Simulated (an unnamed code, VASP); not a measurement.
# TiTeSe: VASP beside the unnamed code

Aim: how closely do two programs agree when they are given the same cell, functional and k mesh? The cell is taken from a series of runs on this material, whose earlier steps may have relaxed, scaled, displaced or heated it; both programs get it as it stands.

Main program and level: unnamed code; plane waves, with VASP 6.6.1 beside it; PBEsol.

**1. The structure**

The cell holds 3 atoms: 1 Ti, 1 Se and 1 Te. Cell: a = 3.570 Å, b = 3.490 Å, c = 30.000 Å, α = 90.0°, β = 90.0°, γ = 120.8°. Vacuum lies along c.

**2. The unnamed code: zone-centre phonons, PBEsol**

The unnamed code runs on its PAW soft_1 files.

Second derivatives magnify differences that forces hide, and they need a tight electronic threshold.

input.yaml reads:

```yaml
crystal:
  lattice:
    - [3.5700281122, 0.0, 0.0]
    - [-1.7850140561, 2.9989829862, 0.0]
    - [0.0, 0.0, 30.0]
  atoms:
    - { symbol: Ti, position: [-0.0004384259, -0.0008768519, 0.3368598275] }
    - { symbol: Se, position: [0.3361836815, 0.672367363, 0.3854522795] }
    - { symbol: Te, position: [0.6642547444, 0.3285094889, 0.2743545597] }
  periodic: [true, true, false]
kpoints:
  mp_grid: { grid: [15, 15, 1] }
hamiltonian:
  xc: pbesol
  pseudopotentials: { kind: paw, paw: { folder: soft_1 }, xc_functional: pbe }
scf:
  occupations: { method: methfessel_paxton, width: 0.2 }
output:
  eigenvalues: true
phonons:
  method: dfpt
```

The run is started by

```sh
$ dft run input.yaml --threads 4 --pin off --max-ram 16384MiB --backend cpu --events-out ev --progress --plain --runs-dir out
```

Numbers of over 12 decimals in the logs are rounded to 6 here.

What it wrote:

```text
zone centre: on kpoints.mp_grid the ground state, and the responses unless they are solved on pairs of k-points, stand on 64 of the mesh's 225 k-points, reduced under 2 symmetry operations, with k and −k counted as one. Each operation leaves every solved displacement unchanged or reverses it
Engine: dft, aarch64-unknown-linux-gnu
Pseudopotentials: kind: paw
Pseudopotential: Ti, paw, valence charge 12, recommended cutoff 420 eV (normal), soft_1/Ti.paw
Pseudopotential: Se, paw, valence charge 16, recommended cutoff 420 eV (normal), soft_1/Se.paw
Pseudopotential: Te, paw, valence charge 16, recommended cutoff 420 eV (normal), soft_1/Te.paw
Functional definition: PBEsol
  exchange = pbesol_x
  correlation = pbesol_c
Crystal: 3 atoms, lattice volume = 321.194 Å³
Basis set: ecut = 420 eV, 6235 PW (Γ), exchange–correlation on 48×48×432 points (8 copies of the dense FFT grid, shifted against one another)
Bands: 27, of which v1, the nominal top of the filled ones, is band 22 counted from 1 (21 counted from 0)
Symmetry: 2 space group operations
k-points: 64 of 225 (time reversal used)
Non-local potential: Ti, projectors of the file, l = 0: 3, l = 1: 2, l = 2: 3, l = 3: 1
Non-local potential: Se, projectors of the file, l = 0: 2, l = 1: 2, l = 2: 3, l = 3: 1
Non-local potential: Te, projectors of the file, l = 0: 2, l = 1: 2, l = 2: 2, l = 3: 1
PAW form: soft (Blöchl's): semilocal exchange-correlation on the pseudo side does not see the compensation charge
PAW frozen core: Ti, regenerated for the run's functional, and the local potential with it (the file was generated under x = pbe(κ = 0.804, μ = 0.219515), c = pbe(β = 0.066725))
PAW frozen core: Se, regenerated for the run's functional, and the local potential with it (the file was generated under x = pbe(κ = 0.804, μ = 0.219515), c = pbe(β = 0.066725))
PAW frozen core: Te, regenerated for the run's functional, and the local potential with it (the file was generated under x = pbe(κ = 0.804, μ = 0.219515), c = pbe(β = 0.066725))
PAW one-centre angular grid: Ti, 590 points (default); XC on 64 Gauss nodes
PAW one-centre angular grid: Se, 590 points (default); XC on 64 Gauss nodes
PAW one-centre angular grid: Te, 590 points (default); XC on 64 Gauss nodes
Initial density: superposition of atomic densities (neutral atoms: chi_scale 0, normalization atom)
Initial wavefunctions: pseudopotential atomic-orbital guess
Functional: x = pbesol(κ = 0.804, μ = 0.123457), c = pbesol(β = 0.046)
SCF iter   1: F=—  HF=-14802.982157 eV  |F-HF|=—  |Δ(HF+E_count)|=         —  Δρ=1.61e-2  dr2=2.78e0  ethr=3.10e-3  ⟨swp⟩=13.6  Hψ=11979  notcnv=0
preconditioner: auto → LDOS  [metal: Δε(μ)=0.064 eV  Ē_g=7.162 eV  σ=0.200 eV  W_gap=0.26  n_scr=18 (ndim 8)  ℏωp=8.3 eV  f_vac=0.750  D(μ)=1.20/eV (n_scr^D=6)  β→1.0]
SCF iter   2: F=—  HF=-14803.707157 eV  |F-HF|=—  |Δ(HF+E_count)|=   7.25e-1  S|Δr|=    0.00e0  Δρ=1.83e-2  dr2=1.05e1  ethr=3.10e-3  ⟨swp⟩=5.2  Hψ=5179  notcnv=0  defer=1  recentre
SCF iter   3: F=—  HF=-14802.461580 eV  |F-HF|=—  |Δ(HF+E_count)|=    1.25e0  S|Δr|=    0.00e0  Δρ=5.03e-3  dr2=2.83e-1  ethr=3.10e-3  ⟨swp⟩=4.9  Hψ=4980  notcnv=0  defer=1
SCF iter   4: F=—  HF=-14802.425122 eV  |F-HF|=—  |Δ(HF+E_count)|=   3.65e-2  S|Δr|=    0.00e0  Δρ=1.87e-3  dr2=2.18e-2  ethr=6.43e-4  ⟨swp⟩=2.9  Hψ=3193  notcnv=0  defer=1
SCF iter   5: F=—  HF=-14802.421375 eV  |F-HF|=—  |Δ(HF+E_count)|=   3.75e-3  S|Δr|=    0.00e0  Δρ=4.55e-4  dr2=9.68e-4  ethr=4.95e-5  ⟨swp⟩=3.0  Hψ=2753  notcnv=0  defer=1
SCF iter   6: F=—  HF=-14802.421389 eV  |F-HF|=—  |Δ(HF+E_count)|=   1.50e-5  S|Δr|=    0.00e0  Δρ=1.04e-4  dr2=5.26e-5  ethr=2.20e-6  ⟨swp⟩=2.8  Hψ=2851  notcnv=0  defer=1
SCF iter   7: F=—  HF=-14802.421408 eV  |F-HF|=—  |Δ(HF+E_count)|=   1.88e-5  S|Δr|=    0.00e0  Δρ=2.21e-5  dr2=1.27e-6  ethr=1.20e-7  ⟨swp⟩=3.7  Hψ=3991  notcnv=0  defer=1
SCF iter   8: F=—  HF=-14802.421466 eV  |F-HF|=—  |Δ(HF+E_count)|=   5.79e-5  S|Δr|=    0.00e0  Δρ=5.98e-6  dr2=2.04e-7  ethr=2.90e-9  ⟨swp⟩=3.3  Hψ=3682  notcnv=0  defer=1
SCF iter   9: F=—  HF=-14802.421467 eV  |F-HF|=—  |Δ(HF+E_count)|=   4.38e-7  S|Δr|=    0.00e0  Δρ=1.27e-6  dr2=6.58e-9  ethr=4.64e-10  ⟨swp⟩=3.7  Hψ=3752  notcnv=0  defer=1
SCF iter  10: F=—  HF=-14802.421467 eV  |F-HF|=—  |Δ(HF+E_count)|=   5.23e-8  S|Δr|=    0.00e0  Δρ=3.35e-7  dr2=5.45e-10  ethr=1.49e-11  ⟨swp⟩=3.5  Hψ=3309  notcnv=0  defer=1
SCF iter  11: F=—  HF=-14802.421467 eV  |F-HF|=—  |Δ(HF+E_count)|=   4.24e-9  S|Δr|=    0.00e0  Δρ=8.68e-8  dr2=3.02e-11  ethr=1.24e-12  ⟨swp⟩=3.4  Hψ=3755  notcnv=0  defer=1
SCF iter  12: F=—  HF=-14802.421467 eV  |F-HF|=—  |Δ(HF+E_count)|=   1.23e-9  S|Δr|=    0.00e0  Δρ=3.41e-8  dr2=1.08e-11  ethr=1.00e-12  ⟨swp⟩=14.9  Hψ=12636  notcnv=0
SCF iter  13: F=-14802.421467 eV  HF=-14802.421467 eV  |F-HF|=1.67e-10  |Δ(HF+E_count)|=  4.00e-11  S|Δr|=    0.00e0  Δρ=1.10e-8  dr2=4.57e-13  ethr=1.00e-12  ⟨swp⟩=8.2  Hψ=8516  notcnv=0
SCF 1 converged in 13 iterations: F = -14802.421467 eV  dr2 = 4.57e-13
  greatest PAW one-centre occupation: 1.000 electrons in one spin orbital (limit 2), on the Se atom at site 1 (counted from 0), in its partial waves of l = 2
DFPT response loops at Γ: preconditioner auto → none (partly filled bands, converged f_vac=0.758); β = 0.50; Broyden in place of MSR1
SCF converged after 13 iterations
Stability not checked: this state was not tested for a lower state beside it, because cold or Methfessel-Paxton smearing, or corrected tetrahedra, fill the levels in a way that the test cannot read (fill_not_monotonic; see scf.lower_state_search)
Free energy (F): -14802.421467 eV
Harris-Foulkes:  -14802.421467 eV  (|F-HF|=1.67e-10)
Internal energy: -14802.423067 eV  (E = F + TS)
E sigma→0 (E₀):  -14802.421867 eV
Entropy (-TS):   0.001600 eV (0.533 meV/atom)
Fermi energy:    -4.825395 eV
Step filling:    the computed levels leave a gap of 0.0627 eV = 0.3 smearing widths at the electron count; against every level under it full and every level over it empty, smearing changes F+E_penalty+E_count by +1.689 meV and its σ→0 estimate by +1.289 meV
--- Per-component energies (eV) ---
  E_band       = -1450.441891
  E_kinetic    = 565.172462
  E_local      = -99396.137887  (includes V_loc(G=0)·N_el)
  E_nonlocal   = -222.470094
  E_hartree    = 49350.011524
  E_xc         = -322.245980
  E_vxc        = -338.365538  (∫ρ·V_xc dr)
  E_paw        = -7697.015594  (= ΣΔE_a)
  E_vpaw       = -758.663579  (= ΣTr[D̂ρ^β])
  E_aug_tail   = -0.000359  (compensation charges beyond the density's cutoff)
  E_ewald      = 42918.740212
  E_core_change = 1.522648  (= ΣΔE_core)
  E_smearing   = 0.001600  (= −TS)
  E_closure    = -0.000000  (closes the sum)
  Σ components = -14802.421467   (vs F -14802.421467, Δ=0.00e0)
--- Band table (eV; the first three rows and the last of 64) ---
  k-point 0: bands = [... 18 lower, -6.9232, -6.7893, -4.4511, -4.3173, -4.1690, -3.6598, -3.4207, -1.1781, ... 1 higher]
  k-point 1: bands = [... 18 lower, -6.9872, -6.5422, -4.6292, -4.5949, -4.2142, -3.5275, -3.4648, -1.4230, ... 1 higher]
  k-point 2: bands = [... 18 lower, -6.9858, -6.3613, -5.4029, -4.9530, -4.2872, -3.4873, -3.3453, -2.0096, ... 1 higher]
  k-point 63: bands = [... 18 lower, -7.9327, -7.7132, -7.1189, -6.6800, -4.1287, -3.6410, -3.2644, -2.4591, ... 1 higher]
--- Phonons (Γ-DFPT): 9 representative perturbations + reference, on 64 of 225 k-points (Σ response iterations 40) ---
  k mesh reduced under 2 symmetry operations, with k and −k counted as one. Each operation leaves every solved displacement unchanged or reverses it
  ASR residual: 4.961e-5 → 0.000e0 eV/Å²; symmetrization residual: 2.093e-5 eV/Å²
  ASR residual per site (eV/Å²): 4.96e-5 7.53e-6 2.06e-5
  Γ frequencies (cm⁻¹): 0.00 0.00 0.00 103.93 105.57 162.91 205.83 215.73 326.84
  non-analytic LO–TO correction: not included (Born effective charges unavailable; polar crystals: no LO–TO splitting at Γ)
```

Wall time 2.4 min (4 threads of Arm Neoverse V2, shared host); peak memory 2.1 GiB.

[end of part 1 of 2]

[Lines on the potential files, build, host, timing and source positions are cut from VASP's logs without a mark.]

[Logs are printed without paths, hosts, clocks, repeated set-up lines and the standing remarks that a program may print on its own settings, such as how far it seeks lower states.]

[Hosts, paths, dates, database ids (printed as entryN), source tags and the programs' standing remarks are cut or masked in the printed files.]

[VASP runs that did not converge can be left out without a line of their own.]
